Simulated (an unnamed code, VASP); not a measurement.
**Cross-check of Te3As2 between VASP and the unnamed code**

Wanted: the spread between two codes on one cell, functional and k mesh. The cell is taken from a series of runs on this material, whose earlier steps may have relaxed, scaled, displaced or heated it; both programs get it as it stands.

Calculated with the unnamed code; plane waves, with VASP 6.6.1 beside it; PBE.

## 1. The structure

The cell holds 5 atoms: 3 Te and 2 As. Its edges and angles: a = 4.068 Å, b = 4.068 Å, c = 37.100 Å, α = 90.0°, β = 90.0°, γ = 120.0°. Vacuum lies along c.

Structure file:

```xyz
5
Lattice="4.0680 0.0000 0.0000 -2.0340 3.5230 0.0000 0.0000 0.0000 37.1000" Properties=species:S:1:pos:R:3
Te    0.0000    0.0000   18.5500
Te    2.0340    1.1743   22.0180
Te    0.0000    2.3487   15.0820
As    0.0000    2.3487   20.4121
As    2.0340    1.1743   16.6879
```

## 2. VASP: G0W0 gap, PBE

Quasiparticle shifts depend on high empty states and on the cores, so they are the hardest test of two PAW sets.

Lines of VASP's logs that name or quote its potential files are left out.

The run reads the wave functions of an earlier VASP run, which isn't shown here.

The input, INCAR:

```
SYSTEM = Te3As2
PREC = Accurate
ENCUT = 300
ISMEAR = 0
SIGMA = 0.01
LREAL = .FALSE.
GGA = PE
NBANDS = 308
ALGO = EVGW0
NELMGW = 1
ENCUTGW = 39
NOMEGA = 64
PRECFOCK = Fast
NBANDSGW = 22
LWAVE = .FALSE.
LCHARG = .FALSE.
```

The input, POSCAR:

```
Te3As2
1.0
    4.0679918065      0.0000000000      0.0000000000
   -2.0339959032      3.5229842468      0.0000000000
    0.0000000000      0.0000000000     37.1000000000
Te As
3 2
Direct
    0.0000000000      0.0000000000      0.5000000000
    0.6666666667      0.3333333333      0.5934760859
    0.3333333333      0.6666666667      0.4065239141
    0.3333333333      0.6666666667      0.5501909022
    0.6666666667      0.3333333333      0.4498090978
```

The input, KPOINTS:

```
Automatic mesh
0
Gamma
3 3 1
0 0 0
```

PAW data sets: Te_GW and As_GW (PBE family, release 64).

Launch:

```console
> export OMP_NUM_THREADS=3
> mpirun -np 1 vasp_std
```

Numbers of over 12 decimals in the logs are rounded to 6 here.

What it wrote:

```text
[banner, memory and clock lines left out]
running    1 mpi-ranks, on    1 nodes
 distrk:  each k-point on    1 cores,    1 groups
 distr:  one band on    1 cores,    1 groups
 Offloading initialized ...    1 GPUs detected
 POSCAR found type information on POSCAR TeAs
 POSCAR found :  2 types and       5 ions
|                                                                             |
|           W    W    AA    RRRRR   N    N  II  N    N   GGGG   !!!           |
|           W    W   A  A   R    R  NN   N  II  NN   N  G    G  !!!           |
|           W    W  A    A  R    R  N N  N  II  N N  N  G       !!!           |
|           W WW W  AAAAAA  RRRRR   N  N N  II  N  N N  G  GGG   !            |
|           WW  WW  A    A  R   R   N   NN  II  N   NN  G    G                |
|           W    W  A    A  R    R  N    N  II  N    N   GGGG   !!!           |
|                                                                             |
|     The default for ENCUTGWSOFT is different in this version of VASP.       |
|     please manually set ENCUTGWSOFT =39 in the INCAR file.                  |
|                                                                             |

 LDA part: xc-table for (Slater+PW92), standard interpolation
 found WAVECAR, reading the header
 POSCAR, INCAR and KPOINTS ok, starting setup
 FFT: planning ... GRIDC
 FFT: planning ... GRID_SOFT
 FFT: planning ... GRID
 reading WAVECAR
 the WAVECAR file was read successfully
 initial charge from wavefunction

 The Fermi energy was updated, please check that it is located mid-gap
 values below the HOMO (VB) or above the LUMO (CB) will cause erroneous energies
 E-fermi :  -1.9297

 calculate exact exchange contribution
 the WAVEDER file was read successfully
energies w=
    0.000    0.000    0.340    0.000    0.680    0.000    1.018    0.000
    1.353    0.000    1.686    0.000    2.016    0.000    2.342    0.000
    2.664    0.000    2.982    0.000    3.295    0.000    3.604    0.000
    3.909    0.000    4.210    0.000    4.506    0.000    4.800    0.000
    5.090    0.000    5.378    0.000    5.664    0.000    5.948    0.000
    6.230    0.000    6.512    0.000    6.794    0.000    7.077    0.000
    7.361    0.000    7.647    0.000    7.936    0.000    8.229    0.000
    8.526    0.000    8.828    0.000    9.137    0.000    9.453    0.000
    9.778    0.000   10.113    0.000   10.460    0.000   10.819    0.000
   11.194    0.000   11.586    0.000   11.997    0.000   12.430    0.000
   12.888    0.000   13.375    0.000   13.895    0.000   14.453    0.000
   15.055    0.000   15.708    0.000   16.419    0.000   17.200    0.000
   18.063    0.000   19.023    0.000   20.099    0.000   21.317    0.000
   22.707    0.000   24.311    0.000   26.184    0.000   28.402    0.000
   31.071    0.000   34.343    0.000   38.447    0.000   43.745    0.000
   50.838    0.000   60.812    0.000   75.839    0.000  101.007    0.000
 responsefunction array rank=     306
 LDA part: xc-table for (Slater+PW92), standard interpolation

 allocating  64 responsefunctions rank=   306
 shmem allocating  64 responsefunctions rank=   306
 response function shared by NCSHMEM nodes    1
 Doing            64  frequencies on each core in blocks of            64
NQ=   1    0.0000    0.0000    0.0000,
|.........|.........|.........|.........|.........|.........|.........|.........
 performed        114000 updates of chi_q(r,r)
 total number of BLAS operations         70.43 Gflops
NQ=   2    0.3333    0.0000    0.0000,
|.........|.........|.........|.........|.........|.........|.........|.........
 performed        310000 updates of chi_q(r,r)
 total number of BLAS operations        206.00 Gflops
NQ=   3    0.3333    0.3333    0.0000,
|.........|.........|.........|.........|.........|.........|.........|.........
 performed        451000 updates of chi_q(r,r)
 total number of BLAS operations        312.26 Gflops
 resolving degeneracies of screened two electron integrals

 calculate QP shifts <psi_nk| G(iteration)W_0 |psi_nk>: iteration 1
 entering main loop
```

From OUTCAR (step 2):

```text
ion  position               nearest neighbor table
   1  0.000  0.000  0.500-   4 3.00   5 3.00   4 3.00   5 3.00   5 3.00   4 3.00
   2  0.667  0.333  0.593-   4 2.85   4 2.85   4 2.85
   3  0.333  0.667  0.407-   5 2.85   5 2.85   5 2.85
   4  0.333  0.667  0.550-   2 2.85   2 2.85   2 2.85   1 3.00   1 3.00   1 3.00
   5  0.667  0.333  0.450-   3 2.85   3 2.85   3 2.85   1 3.00   1 3.00   1 3.00

  LATTYP: Found a hexagonal cell.
 ALAT       =     4.0679918065
 C/A-ratio  =     9.1199790375

 Subroutine GETGRP returns: Found 12 space group operations
 (whereof 12 operations were pure point group operations)

The static configuration has the point symmetry D_3d.

 Found      3 irreducible k-points:

   k-points           NKPTS =      3   k-points in BZ     NKDIM =      9   number of bands    NBANDS=    308

   dimension x,y,z NGX =    24 NGY =   24 NGZ =  210
   dimension x,y,z NGXF=    48 NGYF=   48 NGZF=  420

   ENCUT  =  300.0 eV  22.05 Ry    4.70 a.u.   5.75  5.75 52.40*2*pi/ulx,y,z

   NELECT =      28.0000    total number of electrons

  energy-cutoff  :      300.00
  volume of cell :      531.70
      direct lattice vectors                 reciprocal lattice vectors
     4.067991807  0.000000000  0.000000000     0.245821537  0.141925131 -0.000000000
    -2.033995903  3.522984247  0.000000000     0.000000000  0.283850262  0.000000000
     0.000000000  0.000000000 37.100000000     0.000000000 -0.000000000  0.026954178

 k-points in reciprocal lattice and weights: Automatic mesh
   0.00000000  0.00000000  0.00000000       0.111
   0.33333333  0.00000000  0.00000000       0.667
   0.33333333  0.33333333  0.00000000       0.222

 E-fermi :  -1.9297

 QP shifts <psi_nk| G(iteration)W_0 |psi_nk>: iteration 1
 for sc-GW calculations column KS-energies equals QP-energies in previous step
 and V_xc(KS)=  KS-energies - (<T + V_ion + V_H > + <T+V_H+V_ion>^1  + <V_x>^1)
 k-point   1 :       0.0000    0.0000    0.0000
  band No.  KS-energies  QP-energies   sigma(KS)   V_xc(KS)     V^pw_x(r,r')   Z            occupation Imag(sigma)
    ...
     11      -3.3363      -3.0261      -9.6414     -10.0246     -11.6351       0.8095       2.0000       0.0184
     12      -2.8599      -2.4743      -9.5918     -10.0533     -10.8597       0.8355       2.0000       0.0002
     13      -2.5120      -2.1678     -10.2606     -10.6750     -11.9408       0.8304       2.0000       0.0048
     14      -2.5120      -2.1678     -10.2606     -10.6750     -11.9408       0.8304       2.0000       0.0048
     15      -1.3475      -0.9575      -9.9153     -10.3975      -6.8245       0.8089       0.0000      -0.0111
     16      -1.0436      -0.7327     -10.1752     -10.5657      -7.6915       0.7960       0.0000      -0.0012
     17      -1.0436      -0.7327     -10.1752     -10.5657      -7.6915       0.7960       0.0000      -0.0012
     18       0.1391       0.5306      -9.9000     -10.3922      -6.2210       0.7955       0.0000      -0.0333
    ...

 k-point   2 :       0.3333    0.0000    0.0000
  band No.  KS-energies  QP-energies   sigma(KS)   V_xc(KS)     V^pw_x(r,r')   Z            occupation Imag(sigma)
    ...
     11      -4.3189      -4.0401      -9.8409     -10.1931     -12.2095       0.7917       2.0000       0.0611
     12      -3.3813      -3.1076      -9.7564     -10.0929     -11.6297       0.8133       2.0000       0.0166
     13      -2.8114      -2.4699      -9.6824     -10.0945     -10.9823       0.8287       2.0000      -0.0000
     14      -2.6378      -2.3010     -10.2047     -10.6120     -11.9661       0.8268       2.0000       0.0079
     15      -0.8843      -0.6004      -9.7926     -10.1445      -6.8454       0.8069       0.0000      -0.0097
     16      -0.3668      -0.0296     -10.2144     -10.6416      -7.4396       0.7894       0.0000      -0.0107
     17      -0.2246       0.0248      -9.7111     -10.0229      -6.7380       0.7997       0.0000      -0.0165
     18       1.0459       1.4177      -9.8937     -10.3617      -6.0514       0.7945       0.0000      -0.0630
    ...

 k-point   3 :       0.3333    0.3333    0.0000
  band No.  KS-energies  QP-energies   sigma(KS)   V_xc(KS)     V^pw_x(r,r')   Z            occupation Imag(sigma)
    ...
     11      -5.1049      -4.8405      -9.9323     -10.2671     -12.7744       0.7898       2.0000       0.1217
     12      -3.6301      -3.3726      -9.7232     -10.0410     -11.5143       0.8102       2.0000       0.0192
     13      -2.7079      -2.3639      -9.8807     -10.2970     -11.4382       0.8263       2.0000       0.0031
     14      -2.7079      -2.3639      -9.8807     -10.2970     -11.4382       0.8263       2.0000       0.0031
     15      -0.6014      -0.3574      -9.6284      -9.9324      -6.6161       0.8025       0.0000      -0.0129
     16       0.0152       0.3339      -9.9857     -10.3881      -6.9923       0.7918       0.0000      -0.0203
     17       0.0152       0.3339      -9.9857     -10.3881      -6.9923       0.7918       0.0000      -0.0203
     18       1.3924       1.6997      -9.8798     -10.2693      -6.0967       0.7887       0.0000      -0.0735
    ...
```

## 3. The unnamed code: G0W0 gap, PBE

The unnamed code runs on its PAW soft_1 files.

The same cell, functional and mesh now go to the unnamed code, which takes its cutoff from its data sets.

The input, input.yaml:

```yaml
crystal:
  lattice:
    - [4.0679918065, 0.0, 0.0]
    - [-2.0339959032, 3.5229842468, 0.0]
    - [0.0, 0.0, 37.1]
  atoms:
    - { symbol: Te, position: [0.0, 0.0, 0.5] }
    - { symbol: As, position: [0.3333333333, 0.6666666667, 0.5501909022] }
    - { symbol: As, position: [0.6666666667, 0.3333333333, 0.4498090978] }
    - { symbol: Te, position: [0.6666666667, 0.3333333333, 0.5934760859] }
    - { symbol: Te, position: [0.3333333333, 0.6666666667, 0.4065239141] }
  periodic: [true, true, false]
kpoints:
  mp_grid: { grid: [3, 3, 1] }
hamiltonian:
  xc: pbe
  pseudopotentials: { kind: paw, paw: { folder: soft_1 } }
scf:
  occupations: { method: fixed }
gw:
  n_empty_bands: 294
  ecut_chi: 39.0
  qp_bands: [v2, c2]
  qp_kpoints: band_edges
  screening: { model: contour_deformation }
```

Launch:

```console
> dft run input.yaml --threads 4 --pin off --max-ram 17510MiB --backend cpu --events-out ev --progress --plain --runs-dir out
```

What it wrote:

```text
Engine: dft, aarch64-unknown-linux-gnu
Pseudopotentials: kind: paw
Pseudopotential: Te, paw, valence charge 16, recommended cutoff 420 eV (normal), soft_1/Te.paw
Pseudopotential: As, paw, valence charge 15, recommended cutoff 420 eV (normal), soft_1/As.paw
Functional definition: PBE
  parameter kappa = 0.804
  parameter beta = 0.066725
  exchange = pbe_x(kappa = kappa, mu = beta*pi^2/3)
  correlation = pbe_c(beta = beta)
Crystal: 5 atoms, lattice volume = 531.698 Å³
Basis set: ecut = 420 eV, 10407 PW (Γ)
Bands: 47, of which v1, the nominal top of the filled ones, is band 39 counted from 1 (38 counted from 0)
Symmetry: 12 space group operations
Space group: P-3m1 (ITA 164), of the structure as read, at distance tolerance 8.1e-5 Å
k-points: 3 of 9
Non-local potential: Te, projectors of the file, l = 0: 2, l = 1: 2, l = 2: 2, l = 3: 1
Non-local potential: As, projectors of the file, l = 0: 2, l = 1: 2, l = 2: 3, l = 3: 1
PAW form: soft (Blöchl's): semilocal exchange-correlation on the pseudo side does not see the compensation charge
PAW one-centre angular grid: Te, 590 points (default); XC on 64 Gauss nodes
PAW one-centre angular grid: As, 590 points (default); XC on 64 Gauss nodes
Initial density: superposition of atomic densities (neutral atoms: chi_scale 0, normalization atom)
Initial wavefunctions: pseudopotential atomic-orbital guess
Functional: x = pbe(κ = 0.804, μ = 0.219515), c = pbe(β = 0.066725)
iter 1 solved again at ethr=4.97e-4 eV; its pass at ethr=3.10e-3 eV (dr2=3.88e-1 eV) is discarded
SCF iter   1: F=—  HF=-30652.566533 eV  |F-HF|=—  |Δ(HF+E_count)|=         —  Δρ=7.66e-3  dr2=3.98e-1  ethr=4.97e-4  ⟨swp⟩=2.0  Hψ=723  notcnv=0  defer=16
preconditioner: auto → Resta (q_TF=auto, 1.981 Å⁻¹)  ε∞=1.9  [insulator: Δε(μ)=1.242 eV  Ē_g=8.847 eV  n_scr=88 (ndim 8)  ℏωp=8.5 eV  f_vac=0.707  ε∞_Penn≈1.9  vacuum switching on, ρ_ref=5.7e-3 e/Å³]
SCF iter   2: F=—  HF=-30652.578744 eV  |F-HF|=—  |Δ(HF+E_count)|=   1.22e-2  Δρ=4.63e-3  dr2=4.72e-1  ethr=4.97e-4  ⟨swp⟩=3.3  Hψ=193  notcnv=0  defer=16
SCF iter   3: F=—  HF=-30652.576673 eV  |F-HF|=—  |Δ(HF+E_count)|=   2.07e-3  Δρ=3.61e-3  dr2=4.19e-1  ethr=4.97e-4  ⟨swp⟩=4.0  Hψ=205  notcnv=0  defer=16
SCF iter   4: F=—  HF=-30652.542948 eV  |F-HF|=—  |Δ(HF+E_count)|=   3.37e-2  Δρ=9.17e-4  dr2=2.84e-3  ethr=4.97e-4  ⟨swp⟩=3.0  Hψ=202  notcnv=0  defer=16
SCF iter   5: F=—  HF=-30652.543550 eV  |F-HF|=—  |Δ(HF+E_count)|=   6.02e-4  Δρ=2.53e-4  dr2=2.39e-4  ethr=3.64e-6  ⟨swp⟩=4.0  Hψ=277  notcnv=0  defer=17
SCF iter   6: F=—  HF=-30652.543629 eV  |F-HF|=—  |Δ(HF+E_count)|=   7.89e-5  Δρ=4.31e-5  dr2=1.63e-5  ethr=3.06e-7  ⟨swp⟩=4.0  Hψ=300  notcnv=0  defer=16
SCF iter   7: F=—  HF=-30652.543631 eV  |F-HF|=—  |Δ(HF+E_count)|=   1.78e-6  Δρ=1.60e-5  dr2=2.30e-6  ethr=2.09e-8  ⟨swp⟩=3.7  Hψ=284  notcnv=0  defer=16
SCF iter   8: F=—  HF=-30652.543632 eV  |F-HF|=—  |Δ(HF+E_count)|=   1.41e-6  Δρ=4.10e-6  dr2=1.07e-7  ethr=2.95e-9  ⟨swp⟩=4.0  Hψ=292  notcnv=0  defer=17
SCF iter   9: F=-30652.543632 eV  HF=-30652.543632 eV  |F-HF|=2.42e-9  |Δ(HF+E_count)|=   6.43e-8  Δρ=9.36e-7  dr2=6.55e-9  ethr=1.28e-10  ⟨swp⟩=21.0  Hψ=793  notcnv=0
SCF 1 converged in 9 iterations: F = -30652.543632 eV  dr2 = 6.55e-9
  greatest PAW one-centre occupation: 0.999 electrons in one spin orbital (limit 2), on the As atom at site 2 (counted from 0), in its partial waves of l = 2
NSCF: frozen V_eff on 3 k-points
G₀W₀ screening: q 1/3
[... further progress lines ...]
NSCF: frozen V_eff on 1 k-points
SCF converged after 9 iterations
Free energy (F): -30652.543632 eV
Harris-Foulkes:  -30652.543632 eV  (|F-HF|=2.42e-9)
Internal energy: -30652.543632 eV  (E = F + TS)
E sigma→0 (E₀):  -30652.543632 eV
Fermi energy:    -5.286126 eV
--- Per-component energies (eV) ---
  E_band       = -2349.319898
  E_kinetic    = 704.342823
  E_local      = -252295.206430  (includes V_loc(G=0)·N_el)
  E_nonlocal   = -589.092229
  E_hartree    = 125845.102574
  E_xc         = -505.475491
  E_vxc        = -449.436776  (∫ρ·V_xc dr)
  E_paw        = -18038.936680  (= ΣΔE_a)
  E_vpaw       = -1410.114163  (= ΣTr[D̂ρ^β])
  E_aug_tail   = 0.000256  (compensation charges beyond the density's cutoff)
  E_ewald      = 114226.721545
  E_smearing   = -0.000000  (= −TS)
  E_closure    = 0.000000  (closes the sum)
  Σ components = -30652.543632   (vs F -30652.543632, Δ=0.00e0)
--- Band table (eV) ---
  k-point 0: bands = [... 35 lower, -6.1136, -5.6243, -5.2861, -5.2861, -4.1127, -3.8183, -3.8183, -2.6313, ... 4 higher]
  k-point 1: bands = [... 35 lower, -7.0972, -6.1573, -5.5852, -5.4130, -3.6518, -3.1438, -3.0002, -1.7238, ... 4 higher]
  k-point 2: bands = [... 35 lower, -7.8842, -6.4053, -5.4843, -5.4843, -3.3791, -2.7575, -2.7575, -1.3819, ... 4 higher]
--- G₀W₀: contour deformation, 6 samples at zero and on the imaginary axis and 1 off it, 9 q-points, 294 empty bands' worth ---
  eigenvalues of the whole cell's RPA ε∞ on this k-mesh (on a slab, of 1 + 4πα/V) = 1.2510, 14.2571, 14.2571; static W/v taken at q = 0 is 0.218144
  gw.qp_kpoints: band_edges: 3 of 3 stored k-points solved, in 1 pass; an edge of the gap read off the rows below is read off those points alone
    ik  band        ε_KS         Σx   Σc(E_QP)       V_xc       Z   E_QP_lin       E_QP  E_QP is
     0    38     -5.2861   -15.1239     1.4270   -13.9946  0.7006    -4.9915    -4.9884  root
     0    39     -5.2861   -15.1239     1.4270   -13.9946  0.7006    -4.9915    -4.9884  root
     0    40     -4.1127   -10.3646    -3.1898   -13.8662  0.7124    -3.7969    -3.8008  root
     0    41     -3.8183   -11.0542    -2.5456   -13.8201  0.7009    -3.5962    -3.5980  root
     1    38     -5.5852   -13.9845     1.0443   -13.2717  0.6992    -5.2576    -5.2537  root
     1    39     -5.4130   -15.0999     1.5114   -13.8830  0.6982    -5.1215    -5.1184  root
     1    40     -3.6518   -10.1434    -2.9947   -13.3327  0.7085    -3.4558    -3.4573  root
     1    41     -3.1438   -10.9355    -2.8428   -14.0357  0.6964    -2.8835    -2.8865  root
     2    38     -5.4843   -14.5131     1.2983   -13.5474  0.6994    -5.1556    -5.1516  root
     2    39     -5.4843   -14.5131     1.2983   -13.5474  0.6994    -5.1556    -5.1516  root
     2    40     -3.3791    -9.7437    -3.0314   -12.9481  0.7053    -3.2049    -3.2061  root
     2    41     -2.7575   -10.4969    -3.0486   -13.7725  0.6945    -2.5277    -2.5305  root
```

Wall time 28 s (4 threads of Arm Neoverse V2, shared host); peak memory 1.9 GiB.

The column dr2 measures how far the density is from self-consistency, as an energy; F and HF (Harris–Foulkes) agree once it is small.

## 4. Differences

Known differences besides the potentials themselves: fixed occupations in the unnamed code, narrow Gaussian smearing in VASP; the unnamed code cuts the interaction across the vacuum, VASP repeats the sheet without a dipole correction; the data sets hold 78 valence electrons in the unnamed code (on its PAW soft_1 files) and 28 in VASP; the cutoff is 420 eV in the unnamed code and 300 eV in VASP; VASP leaves aspherical gradient terms in its spheres out (LASPH is not set), the unnamed code keeps them; the unnamed code integrates over frequency by contour deformation, VASP on a grid of NOMEGA points; the unnamed code's G0W0 levels solve the quasiparticle equation, VASP's are linearised. Total energies have different zeros and are not compared.

Both answers:

```csv
quantity,unnamed code,VASP,difference
G0W0 gap on the mesh (eV),1.19,1.21,-0.02
Kohn-Sham gap under it (eV),1.17,1.16,+0.01
```

Where the cell holds vacuum, a pressure given here is an average over it and none of the material.

## 5. Results

* difference in G0W0 gap on the mesh (G0W0 gap, PBE): -0.023 eV

**Reading.** The difference in G0W0 gap on the mesh is -0.023 eV (G0W0 gap, PBE). The data sets hold unlike numbers of valence electrons (78 in the unnamed code and 28 in VASP), so part of the differences may come from the potentials. Such differences can come from data sets, numerical settings and the points named under the comparisons, not from the functional's error against experiment.

[Lines on the potential files, build, host, timing and source positions are cut from VASP's logs without a mark.]

[Logs are printed without paths, hosts, clocks, repeated set-up lines and the standing remarks that a program may print on its own settings, such as how far it seeks lower states.]

[Hosts, paths, dates, database ids (printed as entryN), source tags and the programs' standing remarks are cut or masked in the printed files.]

[VASP runs that did not converge can be left out without a line of their own.]
